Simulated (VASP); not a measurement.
# VASP 6.6.1, PBEsol single-point calculation, LaYN₂ (ordered alloy on wurtzite lattice)

INCAR

```
EDIFF = 1E-7
IBRION = -1
LCHARG = .TRUE.
SIGMA = 0.01
NSW = 0
NELM = 120
ENCUT = 520
LREAL = .FALSE.
ISIF = 2
LWAVE = .FALSE.
LELF = .TRUE.
PREC = Accurate
NBANDS = 24
GGA = PS
ISMEAR = 0
LASPH = .TRUE.
```

KPOINTS

```
KPOINTS created by Atomic Simulation Environment
0
Gamma
12 12 6
0 0 0
```

KPOINTS_OPT

```
special points
6
Reciprocal
0.0000000000 0.0000000000 0.0000000000 1
0.5000000000 0.0000000000 0.0000000000 1
0.3333333333 0.3333333333 0.0000000000 1
0.0000000000 0.0000000000 0.5000000000 1
0.5000000000 0.0000000000 0.5000000000 1
0.3333333333 0.3333333333 0.5000000000 1
```

POSCAR

```
Y  La N
 1.0000000000000000
     4.0515505988607741    0.0000000000000000   -0.0000000000000000
    -2.0257752994303870    3.5087457433314855    0.0000000000000000
    -0.0000000000000000    0.0000000000000000    5.5434443869968115
 Y   La  N
   1   1   2
Cartesian
 -0.0000000000000002  2.3391638288876577 -0.1288665112966126
  2.0257752994303875  1.1695819144438289  2.5769303912895922
 -0.0000000000000002  2.3391638288876577  2.1252512405831903
  2.0257752994303875  1.1695819144438289  5.1277125561139059
```

VASP ran with the recommended PBE PAW datasets (32 valence electrons in the cell).

Command

```
mpirun -np 1 vasp_std
```

OSZICAR

```
N       E                     dE             d eps       ncg     rms          rms(c)
DAV:   1     0.293982934598E+03    0.29398E+03   -0.13554E+04  5024   0.179E+03
DAV:   2     0.149277333175E+02   -0.27906E+03   -0.24840E+03  5600   0.339E+02
DAV:   3    -0.389810120053E+02   -0.53909E+02   -0.50850E+02  7512   0.144E+02
DAV:   4    -0.424946702703E+02   -0.35137E+01   -0.34959E+01  8288   0.326E+01
DAV:   5    -0.427281473249E+02   -0.23348E+00   -0.23336E+00  7184   0.844E+00    0.311E+01
DAV:   6    -0.358102415149E+02    0.69179E+01   -0.58892E+01  7152   0.370E+01    0.319E+01
DAV:   7    -0.354103512740E+02    0.39989E+00   -0.59225E+00  8488   0.168E+01    0.196E+01
DAV:   8    -0.353321071166E+02    0.78244E-01   -0.15539E+00  7608   0.819E+00    0.260E+00
DAV:   9    -0.352953806770E+02    0.36726E-01   -0.34979E-01  8392   0.335E+00    0.928E-01
DAV:  10    -0.352921967002E+02    0.31840E-02   -0.29251E-02  7544   0.130E+00    0.479E-01
DAV:  11    -0.352924984508E+02   -0.30175E-03   -0.10926E-02  8832   0.701E-01    0.183E-01
DAV:  12    -0.352923149786E+02    0.18347E-03   -0.29526E-03  7408   0.371E-01    0.875E-02
DAV:  13    -0.352923473728E+02   -0.32394E-04   -0.41479E-04  7760   0.147E-01    0.322E-02
DAV:  14    -0.352923743974E+02   -0.27025E-04   -0.23106E-04  7976   0.760E-02    0.207E-02
DAV:  15    -0.352923831707E+02   -0.87734E-05   -0.66352E-05  8936   0.466E-02    0.160E-02
DAV:  16    -0.352923888653E+02   -0.56945E-05   -0.44307E-05  7312   0.387E-02    0.716E-03
DAV:  17    -0.352923899076E+02   -0.10423E-05   -0.99931E-06  9048   0.152E-02    0.498E-03
DAV:  18    -0.352923901006E+02   -0.19302E-06   -0.76410E-07  7352   0.492E-03    0.405E-03
DAV:  19    -0.352923903639E+02   -0.26336E-06   -0.28436E-06  7672   0.965E-03    0.124E-03
DAV:  20    -0.352923903674E+02   -0.34584E-08   -0.24131E-07  7200   0.316E-03
   1 F= -.35292390E+02 E0= -.35292390E+02  d E =-.163450-123
       N       E                     dE             ncg
DAV:   1     0.533905560410E+04   -0.44413E+04      304
DAV:   2     0.375477033300E+04   -0.15843E+04      336
DAV:   3     0.348345435120E+04   -0.27132E+03      472
DAV:   4     0.346175683846E+04   -0.21698E+02      528
DAV:   5     0.346052687395E+04   -0.12300E+01      456
DAV:   6     0.346039098035E+04   -0.13589E+00      512
DAV:   7     0.346038671527E+04   -0.42651E-02      440
DAV:   8     0.346038641017E+04   -0.30510E-03      504
DAV:   9     0.346038639856E+04   -0.11613E-04      440
DAV:  10     0.346038639754E+04   -0.10219E-05      496
DAV:  11     0.346038639750E+04   -0.35984E-07      312
```

From OUTCAR

```
k-points           NKPTS =    100   k-points in BZ     NKDIM =    100   number of bands    NBANDS=     24

   NELECT =      32.0000    total number of electrons

   dimension x,y,z NGX =    30 NGY =   30 NGZ =   42
   dimension x,y,z NGXF=    60 NGYF=   60 NGZF=   84

  energy-cutoff  :      520.00
  volume of cell :       78.80
      direct lattice vectors                 reciprocal lattice vectors
     4.051550599  0.000000000  0.000000000     0.246819082  0.142501064  0.000000000
    -2.025775299  3.508745743  0.000000000     0.000000000  0.285002127  0.000000000
     0.000000000  0.000000000  5.543444387     0.000000000  0.000000000  0.180393259

 k-points in reciprocal lattice and weights: KPOINTS created by Atomic Simulation Env
   0.00000000  0.00000000  0.00000000       0.001
   0.08333333  0.00000000  0.00000000       0.007
   0.16666667  0.00000000  0.00000000       0.007
   0.25000000 -0.00000000  0.00000000       0.007
   0.33333333  0.00000000  0.00000000       0.007
   0.41666667  0.00000000  0.00000000       0.007
   0.50000000 -0.00000000  0.00000000       0.003
   0.08333333  0.08333333  0.00000000       0.007
   ...

 E-fermi :   4.4042

 k-point     1 :       0.0000    0.0000    0.0000
  band No.  band energies     occupation
      1     -36.2558      2.00000
      2     -26.1140      2.00000
      3     -16.5579      2.00000
      4     -16.2508      2.00000
      5     -16.2508      2.00000
      6     -10.1772      2.00000
      7      -9.7748      2.00000
      8      -9.7748      2.00000
      9      -7.4170      2.00000
     10      -7.0779      2.00000
     11       2.3204      2.00000
     12       2.3204      2.00000
     13       2.9458      2.00000
     14       2.9458      2.00000
     15       3.2861      2.00000
     16       4.1419      2.00000
     17       5.9835      0.00000
     18       7.6178      0.00000
     19       7.6178      0.00000
     20       8.2145      0.00000
     21       8.8801      0.00000
     22       8.9173      0.00000
     23       8.9173      0.00000
     24       9.0553      0.00000

 k-point     2 :       0.0833    0.0000    0.0000
  band No.  band energies     occupation
      1     -36.2550      2.00000
      2     -26.1085      2.00000
      3     -16.5554      2.00000
      4     -16.2702      2.00000
      5     -16.2544      2.00000
      6     -10.1997      2.00000
      7      -9.9133      2.00000
      8      -9.7901      2.00000
      9      -7.3140      2.00000
     10      -6.9732      2.00000
     11       2.2648      2.00000
     12       2.3998      2.00000
     13       2.9150      2.00000
     14       3.0100      2.00000
     15       3.2833      2.00000
     16       4.1287      2.00000
     17       6.1873      0.00000
     18       7.4848      0.00000
     19       7.5582      0.00000
     20       8.2647      0.00000
     21       8.8155      0.00000
     22       8.9263      0.00000
     23       9.0126      0.00000
     24       9.0507      0.00000

 k-point     3 :       0.1667    0.0000    0.0000
  band No.  band energies     occupation
      1     -36.2526      2.00000
      2     -26.0931      2.00000
      3     -16.5485      2.00000
      4     -16.3224      2.00000
      5     -16.2641      2.00000
      6     -10.4079      2.00000
      7     -10.0649      2.00000
      8      -9.8317      2.00000
      9      -7.1403      2.00000
     10      -6.6671      2.00000
     11       2.1736      2.00000
     12       2.6191      2.00000
     13       2.8596      2.00000
     14       3.1926      2.00000
     15       3.2721      2.00000
     16       4.0905      2.00000
     17       6.6528      0.00000
     18       7.2258      0.00000
     19       7.4319      0.00000
     20       8.2922      0.00000
     21       8.8376      0.00000
     22       8.9435      0.00000
     23       9.0385      0.00000
     24       9.0648      0.00000

 k-point     4 :       0.2500   -0.0000    0.0000
  band No.  band energies     occupation
      1     -36.2495      2.00000
      2     -26.0720      2.00000
      3     -16.5393      2.00000
      4     -16.3920      2.00000
      5     -16.2774      2.00000
      6     -10.7830      2.00000
      7     -10.0759      2.00000
      8      -9.8873      2.00000
      9      -6.9727      2.00000
     10      -6.3036      2.00000
     11       2.1575      2.00000
     12       2.8124      2.00000
     13       2.9223      2.00000
     14       3.2931      2.00000
     15       3.4621      2.00000
     16       4.0448      2.00000
     17       6.7793      0.00000
     18       7.2936      0.00000
     19       7.3368      0.00000
     20       8.2811      0.00000
     21       8.9137      0.00000
     22       8.9544      0.00000
     23       9.0250      0.00000
     24       9.1009      0.00000

 k-point     5 :       0.3333    0.0000    0.0000
  band No.  band energies     occupation
      1     -36.2463      2.00000
      2     -26.0508      2.00000
      3     -16.5305      2.00000
      4     -16.4594      2.00000
      5     -16.2906      2.00000
      6     -11.1122      2.00000
      7     -10.0646      2.00000
      8      -9.9417      2.00000
      9      -6.8245      2.00000
     10      -6.0122      2.00000
     11       2.2425      2.00000
     12       2.7470      2.00000
     13       3.2257      2.00000
     14       3.4205      2.00000
     15       3.7602      2.00000
     16       4.0234      2.00000
     17       6.5722      0.00000
     18       7.3407      0.00000
     19       7.5339      0.00000
     20       8.2116      0.00000
     21       8.9483      0.00000
     22       8.9670      0.00000
     23       9.0183      0.00000
     24       9.1130      0.00000

 k-point     6 :       0.4167    0.0000    0.0000
  band No.  band energies     occupation
      1     -36.2439      2.00000
      2     -26.0351      2.00000
      3     -16.5270      2.00000
      4     -16.5048      2.00000
      5     -16.3002      2.00000
      6     -11.3278      2.00000
      7     -10.0535      2.00000
      8      -9.9808      2.00000
      9      -6.7219      2.00000
     10      -5.8363      2.00000
     11       2.3703      2.00000
     12       2.6670      2.00000
     13       3.4443      2.00000
     14       3.5991      2.00000
     15       4.0007      2.00000
     16       4.0524      2.00000
     17       6.4871      0.00000
     18       7.4304      0.00000
     19       7.4336      0.00000
     20       8.1092      0.00000
     21       8.9270      0.00000
     22       8.9655      0.00000
     23       9.0198      0.00000
     24       9.0675      0.00000

 k-point     7 :       0.5000   -0.0000    0.0000
  band No.  band energies     occupation
      1     -36.2431      2.00000
      2     -26.0293      2.00000
      3     -16.5330      2.00000
      4     -16.5139      2.00000
      5     -16.3037      2.00000
      6     -11.4024      2.00000
      7     -10.0491      2.00000
      8      -9.9950      2.00000
      9      -6.6853      2.00000
     10      -5.7788      2.00000
     11       2.4400      2.00000
     12       2.6221      2.00000
     13       3.5228      2.00000
     14       3.6750      2.00000
     15       4.0889      2.00000
     16       4.0942      2.00000
     17       6.5130      0.00000
     18       7.2331      0.00000
     19       7.4967      0.00000
     20       8.0971      0.00000
     21       8.9136      0.00000
     22       8.9347      0.00000
     23       9.0216      0.00000
     24       9.0542      0.00000

 k-point     8 :       0.0833    0.0833    0.0000
  band No.  band energies     occupation
      1     -36.2534      2.00000
      2     -26.0980      2.00000
      3     -16.5507      2.00000
      4     -16.3052      2.00000
      5     -16.2619      2.00000
      6     -10.3201      2.00000
      7     -10.0447      2.00000
      8      -9.8231      2.00000
      9      -7.1862      2.00000
     10      -6.7613      2.00000
     11       2.1940      2.00000
     12       2.5476      2.00000
     13       2.8775      2.00000
     14       3.1277      2.00000
     15       3.2778      2.00000
     16       4.1030      2.00000
     17       6.5248      0.00000
     18       7.3371      0.00000
     19       7.4025      0.00000
     20       8.3226      0.00000
     21       8.8059      0.00000
     22       8.9437      0.00000
     23       9.0396      0.00000
     24       9.0595      0.00000

 ...

  Total       -1.4384200     -1.4384200     -1.4328416      0.0000000      0.0000000      0.0000000
  in kB      -29.2444482    -29.2444482    -29.1310347      0.0000000      0.0000000      0.0000000
  external PRESSURE =     -29.2066437 kB  Pullay stress =       0.0000000 kB

 POSITION                                       TOTAL-FORCE (eV/Angst)
 -----------------------------------------------------------------------------------
      0.00000      2.33916      5.41458         0.000000      0.000000      0.065986
      2.02578      1.16958      2.57693        -0.000000     -0.000000      0.001049
      0.00000      2.33916      2.12525        -0.000000     -0.000000     -0.047664
      2.02578      1.16958      5.12771         0.000000      0.000000     -0.019370
 -----------------------------------------------------------------------------------
    total drift:                               -0.000000     -0.000000     -0.000134

  FREE ENERGIE OF THE ION-ELECTRON SYSTEM (eV)
  ---------------------------------------------------
  free  energy   TOTEN  =       -35.2923903674 eV

  energy  without entropy=      -35.2923903674  energy(sigma->0) =      -35.29239037
```

- gap between bands v and c: 1.74 eV
- least direct gap: 1.84 eV
- pressure: -2.9 GPa
- largest force: 0.07 eV/Å

Band v is the last that the valence electrons fill when counted band by band, and c is the next.

The run took about 4.8 min on one core of a shared host (Intel Xeon Platinum 8488C) and held 0.44 GiB at most.
